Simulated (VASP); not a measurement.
Here is the system:

CdSe is taken in the hexagonal space group P6₃mc (No. 186), the wurtzite structure, Pearson symbol hP4. Lattice parameters: a = b = 4.301 Å, c = 7.013 Å, α = β = 90.00°, γ = 120.00°. Cd on 2b is coordinated by 4 Se at 2.631–2.637 Å (tetrahedral). Se on 2b is surrounded by 4 Cd at 2.631–2.637 Å (tetrahedral). (Neighbours: up to the widest gap in distance over summed covalent radii, below 1.35, at either atom; cation-cation and far metal-metal contacts left out.)

Calculation: PBEsol GGA, VASP's PBE PAW potentials (set 64) (plane waves; VASP). Run with 480 eV cut-off, 6×6×4 Γ-centred mesh, Gaussian smearing of 0.050 eV, potentials Cd Se.

Each relaxation starts from this cell; other phases were not tried.

Question: The cell is relaxed at 5 GPa. What happens?

Answer: The volume per atom goes from 28.09 to 26.15 Å³ (-6.9 %), and the cell becomes a = b = 4.200 Å, c = 6.848 Å, α = β = 90.00°, γ = 120.00°, space group P6_3mc. The gap on the mesh goes from 0.54 to 0.69 eV.

Question: The cell is relaxed at 20 GPa. What happens?

Answer: The volume per atom goes from 28.09 to 22.51 Å³ (-19.9 %), and the cell becomes a = 3.9301 Å, b = 3.9301 Å, c = 6.7302 Å, α = 90.00°, β = 90.00°, γ = 120.00°, space group P6_3mc. The gap on the mesh goes from 0.54 to 0.83 eV.

Failed runs are left out, and for metals the shear rows, which the mesh's noise covers.

The compound is CdSe in the wurtzite structure.
